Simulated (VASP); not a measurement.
# ZrF2 in VASP: single point with PBE

Aim: the single point of ZrF2 with PBE.

All numbers are computed with VASP 6.6.1; they aren't measurements. Logs are shortened: lines on timing, memory, paths and dates and some standing lists are left out, and cuts for length are marked.

## Step 1: The cell of the first run

The typed cell holds 6 atoms: a = 2.880 Å, b = 5.760 Å, c = 5.962 Å, α = 91.75°, β = 90.94°, γ = 90.19°.

## Step 2: Single point, PBE

The input, INCAR:

```
PREC     = Accurate       # precision mode
ENCUT    = 520            # plane-wave cutoff, eV
EDIFF    = 1E-6           # SCF threshold, eV
ISMEAR   = 0              # smearing method
SIGMA    = 0.2            # smearing width, eV
LREAL    = F              # projectors in reciprocal space
LASPH    = T              # aspherical terms in the spheres
NELM     = 60             # most SCF steps
ALGO     = Normal         # electronic algorithm
ISIF     = 2              # what is computed and relaxed
LWAVE    = F              # write WAVECAR
LCHARG   = F              # write CHGCAR
GGA      = PE             # functional
NBANDS   = 35             # bands
```

The input, KPOINTS:

```
Automatic mesh
0
Gamma
  8 4 4
```

The input, POSCAR:

```
ZrF2
1.0
    0.0049699645     -2.8796063597      0.0232988202
   -5.7588358009      0.0098927643      0.0877675863
    0.0917191867      0.0495654612     -5.9609108039
Zr F
2 4
Direct
   -0.0000059674      0.4999707593     -0.0000013724
   -0.0000013032      0.0000209119      0.0000045937
    0.4928744214      0.7433875639      0.7916658614
    0.4928777667      0.2433497604      0.7916512211
    0.5071900709      0.7566425181      0.2083214354
    0.5070650117      0.2566284864      0.2083582609
```

Potentials or basis: VASP PAW PBE potentials, release 64 (Zr_sv, F).

On the command line:

```console
> cat potpaw_PBE.64/Zr_sv/POTCAR potpaw_PBE.64/F/POTCAR > POTCAR
> mpirun -np 1 vasp_std > vasp.out
```

OUTCAR:

```text
PREC = Accurate
   ENCUT = 520
   EDIFF = 1E-6
   ISMEAR = 0
   LREAL = F
   LASPH = T
   NELM = 60
   ISIF = 2
   GGA = PE

 ion  position               nearest neighbor table
   1  1.000  0.500  1.000-   6 2.38   3 2.38   4 2.38   5 2.38   6 2.39   5 2.39   4 2.39   3 2.39
                             2 2.88   2 2.88
   2  1.000  0.000  0.000-   5 2.38   4 2.38   6 2.38   3 2.38   4 2.39   5 2.39   3 2.39   6 2.39
                             1 2.88   1 2.88
   3  0.493  0.743  0.792-   1 2.38   2 2.38   2 2.39   1 2.39
   4  0.493  0.243  0.792-   2 2.38   1 2.38   2 2.39   1 2.39
   5  0.507  0.757  0.208-   2 2.38   1 2.38   1 2.39   2 2.39
   6  0.507  0.257  0.208-   2 2.38   1 2.38   1 2.39   2 2.39

  LATTYP: Found a triclinic cell.
 ALAT       =     6.5782760924
 B/A-ratio  =     0.4377598115
 C/A-ratio  =     0.8755353209
 COS(alpha) =     0.0033199444
 COS(beta)  =     0.0291900724
 COS(gamma) =     0.4229180211

  Lattice vectors:

 A1 = (  -0.0966891512,   2.8300408985,   5.9376119837)
 A2 = (  -0.0049699645,   2.8796063597,  -0.0232988202)
 A3 = (  -5.7588358009,   0.0098927643,   0.0877675863)

Analysis of symmetry for initial positions (statically):
=====================================================================
 Subroutine PRICEL returns:
 Original cell was already a primitive cell.

 Routine SETGRP: Setting up the symmetry group for a
 triclinic supercell.

 Subroutine GETGRP returns: Found  1 space group operations
 (whereof  1 operations were pure point group operations)
 out of a pool of  2 trial point group operations.

The static configuration has the point symmetry C_1 .

Analysis of symmetry for dynamics (positions and initial velocities):
=====================================================================
 Subroutine PRICEL returns:
 Original cell was already a primitive cell.

 Routine SETGRP: Setting up the symmetry group for a
 triclinic supercell.

 Subroutine GETGRP returns: Found  1 space group operations
 (whereof  1 operations were pure point group operations)
 out of a pool of  2 trial point group operations.

The dynamic configuration has the point symmetry C_1 .

 Subroutine INISYM returns: Found  1 space group operations
 (whereof  1 operations are pure point group operations),
 and found     1 'primitive' translations

----------------------------------------------------------------------------------------

                                     Primitive cell

  volume of cell :      98.8207

  direct lattice vectors                    reciprocal lattice vectors
     0.004969965 -2.879606360  0.023298820    -0.000640758 -0.347294238 -0.002897639
    -5.758835801  0.009892764  0.087767586    -0.173687531 -0.000321415 -0.002675163
     0.091719187  0.049565461 -5.960910804    -0.002559854 -0.001362167 -0.167810312

  length of vectors
     2.879704902  5.759513069  5.961822436     0.347306917  0.173708429  0.167835364

  position of ions in fractional coordinates (direct lattice)
     0.999994033  0.499970759  0.999998628
     0.999998697  0.000020912  0.000004594
     0.492874421  0.743387564  0.791665861
     0.492877767  0.243349760  0.791651221
     0.507190071  0.756642518  0.208321435
     0.507065012  0.256628486  0.208358261

  ion indices of the primitive-cell ions
   primitive index   ion index
                 1           1
                 2           2
                 3           3
                 4           4
                 5           5
                 6           6

----------------------------------------------------------------------------------------

 KPOINTS: Automatic mesh

Automatic generation of k-mesh.
 Grid dimensions read from file:
 generate k-points for:    8    4    4

 Generating k-lattice:

  Cartesian coordinates                     Fractional coordinates (reciprocal lattice)
    -0.000080095 -0.043411780 -0.000362205     0.125000000  0.000000000  0.000000000
    -0.043421883 -0.000080354 -0.000668791     0.000000000  0.250000000 -0.000000000
    -0.000639964 -0.000340542 -0.041952578     0.000000000  0.000000000  0.250000000

  Length of vectors
     0.043413365  0.043427107  0.041958841

  Shift w.r.t. Gamma in fractional coordinates (k-lattice)
     0.000000000  0.000000000  0.000000000

 Subroutine IBZKPT returns following result:
 ===========================================

 Found     68 irreducible k-points:

 Following reciprocal coordinates:
            Coordinates               Weight
  0.000000  0.000000  0.000000      1.000000
  0.125000  0.000000  0.000000      2.000000
  0.250000  0.000000  0.000000      2.000000
  0.375000  0.000000 -0.000000      2.000000
  0.500000  0.000000  0.000000      1.000000
  0.000000  0.250000 -0.000000      2.000000
[... 16 lines left out ...]
  0.500000 -0.000000  0.250000      2.000000
 -0.375000 -0.000000  0.250000      2.000000
 [... further k-points ...]
   k-points           NKPTS =     68   k-points in BZ     NKDIM =     68   number of bands    NBANDS=     35
   number of dos      NEDOS =    301   number of ions     NIONS =      6
   total plane-waves  NPLWV =  55296
   dimension x,y,z NGX =    24 NGY =   48 NGZ =   48
   dimension x,y,z NGXF=    48 NGYF=   96 NGZF=   96
   ions per type =               2   4
   NGX,Y,Z   is equivalent  to a cutoff of  13.86, 13.85, 13.38 a.u.
   NGXF,Y,Z  is equivalent  to a cutoff of  27.71, 27.71, 26.77 a.u.
 SYSTEM =  unknown system
   PREC   = accura    normal or accurate (medium, high low for compatibility)
   ISTART =      0    job   : 0-new  1-cont  2-samecut
   ICHARG =      2    charge: 1-file 2-atom 10-const
   ISPIN  =      1    spin polarized calculation?
   LNONCOLLINEAR =      F non collinear calculations
   LSORBIT =      F    spin-orbit coupling
   LASPH  =      T    aspherical Exc in radial PAW
   ENCUT  =  520.0 eV  38.22 Ry    6.18 a.u.   5.35 10.71 11.09*2*pi/ulx,y,z
   NELM   =     60;   NELMIN=  2; NELMDL= -5     # of ELM steps
   EDIFF  = 0.1E-05   stopping-criterion for ELM
   LREAL  =      F    real-space projection
[... 7 lines left out ...]
   TEBEG  =    0.0;   TEEND  =   0.0 temperature during run
   PSTRESS=    0.0 pullay stress
   NELECT =      52.0000    total number of electrons
   NUPDOWN=      -1.0000    fix difference up-down
   EMIN   =  10.00;   EMAX   =-10.00  energy-range for DOS
   EFERMI =   0.00;   METHOD = LEGACY
   ISMEAR =     0;   SIGMA  =   0.20  broadening in eV -4-tet -1-fermi 0-gaus
   EFERMI_NEDOS =   21; number of points for ismear=-14 and -15
   IALGO  =     38    algorithm
   IMIX   =      4    mixing-type and parameters
     AMIX     =   0.40;   BMIX     =  1.00
     AMIX_MAG =   1.60;   BMIX_MAG =  1.00
  volume/ion in A,a.u.               =      16.47       111.15
  Fermi-wavevector in a.u.,A,eV,Ry     =   1.321681  2.497615 23.767211  1.746841
  Thomas-Fermi vector in A             =   2.451417
   LORBIT       =      0    0 simple, 1 ext, 2 COOP (PROOUT), +10 PAW based schemes
   GGA     = PE    functional components
   LHFCALC =     F    Hartree Fock is set to
   AEXX    =    0.0000 exact exchange contribution
   IVDW    =     0    specifies the selected vdW correction
   LEPSILON=     F    determine dielectric tensor
   LRPA    =     F    only Hartree local field effects (RPA)
 non-spin polarized calculation
 Gauss-broadening in eV      SIGMA  =   0.20
  energy-cutoff  :      520.00
  volume of cell :       98.82
 maximum number of plane-waves:      2680
 NGX is ok and might be reduce to    24
   NGX = 11   NGY = 21   NGZ = 23

 number of electron      52.0000000 magnetization

 Free energy of the ion-electron system (eV)
  ---------------------------------------------------
  ext. energy  EPLUGINS =         0.00000000
  ---------------------------------------------------
  free energy    TOTEN  =       -38.85572812 eV

  energy without entropy =      -38.75603217  energy(sigma->0) =      -38.80588014

 E-fermi :   6.1109     XC(G=0):  -9.0405

 val. band max:        6.1108095101   @ k =   0.5000   0.5000   0.2500
 cond. band min:       6.1129306391   @ k =  -0.2500  -0.0000   0.2500
 fundamental gap:      0.0021211290
 Fermi energy:         6.1109310472

 k-point     1 :       0.0000    0.0000    0.0000
  band No.  band energies     occupation
      1     -44.5823      2.00000
      2     -44.4091      2.00000
      3     -23.9814      2.00000
      4     -23.2897      2.00000
      5     -22.5711      2.00000
      6     -21.9925      2.00000
[... 27 lines left out ...]
     34       9.4209      0.00000
     35       9.6332      0.00000

 k-point     2 :       0.1250    0.0000    0.0000
  band No.  band energies     occupation
      1     -44.5575      2.00000
      2     -44.3863      2.00000
      3     -23.8825      2.00000
      4     -23.2046      2.00000
      5     -22.5444      2.00000
      6     -22.4459      2.00000
[... 27 lines left out ...]
     34       9.2630      0.00000
     35       9.3752      0.00000

 k-point     3 :       0.2500    0.0000    0.0000
  band No.  band energies     occupation
      1     -44.4967      2.00000
      2     -44.3305      2.00000
      3     -23.6165      2.00000
      4     -23.1862      2.00000
      5     -22.9773      2.00000
      6     -22.5126      2.00000
[... 27 lines left out ...]
     34       8.8657      0.00000
     35       8.9123      0.00000
[... 723 lines left out ...]
 k-point    23 :       0.5000   -0.0000    0.2500
  band No.  band energies     occupation
      1     -44.4091      2.00000
      2     -44.2502      2.00000
      3     -23.9809      2.00000
      4     -23.1331      2.00000
      5     -23.1300      2.00000
      6     -22.5712      2.00000
[... 27 lines left out ...]
     34      11.8971      0.00000
     35      12.1166      0.00000

 k-point    24 :      -0.3750   -0.0000    0.2500
  band No.  band energies     occupation
      1     -44.4350      2.00000
      2     -44.2739      2.00000
      3     -23.7648      2.00000
      4     -23.2930      2.00000
      5     -22.9553      2.00000
      6     -22.7054      2.00000
[... 27 lines left out ...]
     34      10.2367      0.00000
     35      10.3627      0.00000

 [... further k-points ...]

------------------------ aborting loop because EDIFF is reached ----------------------------------------

  FORCE on cell =-STRESS in cart. coord.  units (eV):
  Direction    XX          YY          ZZ          XY          YZ          ZX
  --------------------------------------------------------------------------------------
  -------------------------------------------------------------------------------------
  Total        0.0797587      0.0796444     -0.0526628      0.0624062     -0.0054503     -0.0088523
  in kB        1.2931260      1.2912721     -0.8538211      1.0117897     -0.0883653     -0.1435228
  external PRESSURE =       0.5768590 kB  Pullay stress =       0.0000000 kB

 VOLUME and BASIS-vectors are now :
 -----------------------------------------------------------------------------
  energy-cutoff  :      520.00
  volume of cell :       98.82
      direct lattice vectors                 reciprocal lattice vectors
     0.004969965 -2.879606360  0.023298820    -0.000640758 -0.347294238 -0.002897639
    -5.758835801  0.009892764  0.087767586    -0.173687531 -0.000321415 -0.002675163
     0.091719187  0.049565461 -5.960910804    -0.002559854 -0.001362167 -0.167810312

 POSITION                                       TOTAL-FORCE (eV/Angst)
 -----------------------------------------------------------------------------------
     -2.78256     -2.82508     -5.89372        -0.000694     -0.000105      0.000178
      0.00485     -2.87960      0.02327         0.000371     -0.000044      0.000240
     -4.20599     -1.37269     -4.64232         0.000853      0.000587      0.024324
     -1.32635     -1.37765     -4.68612         0.000076      0.000623      0.024294
     -4.33575     -1.44270     -1.16356        -0.000125     -0.000167     -0.024854
     -1.45625     -1.44728     -1.20767        -0.000481     -0.000895     -0.024182
 -----------------------------------------------------------------------------------
    total drift:                                0.000002      0.000001     -0.000003

  FREE ENERGIE OF THE ION-ELECTRON SYSTEM (eV)
  ---------------------------------------------------
  free  energy   TOTEN  =       -38.8557281218 eV

  energy  without entropy=      -38.7560321665  energy(sigma->0) =      -38.80588014
```

Run time: 2 min. Hardware: 1 thread of AMD EPYC 9R45 (Zen 5), shared host; peak memory 0.3 GiB.

What came out:

- Free energy: -38.8557 eV
- Pressure: 0.1 GPa
- Largest force: 0.025 eV/Å
- Band gap on the k mesh: zero (bands 26 and 27 overlap by 1.03 eV)

Forces on the atoms (eV/Å):
```
Zr  -0.001  0.000  0.000
Zr   0.000  0.000  0.000
F    0.001  0.001  0.024
F    0.000  0.001  0.024
F    0.000  0.000 -0.025
F    0.000 -0.001 -0.024
```
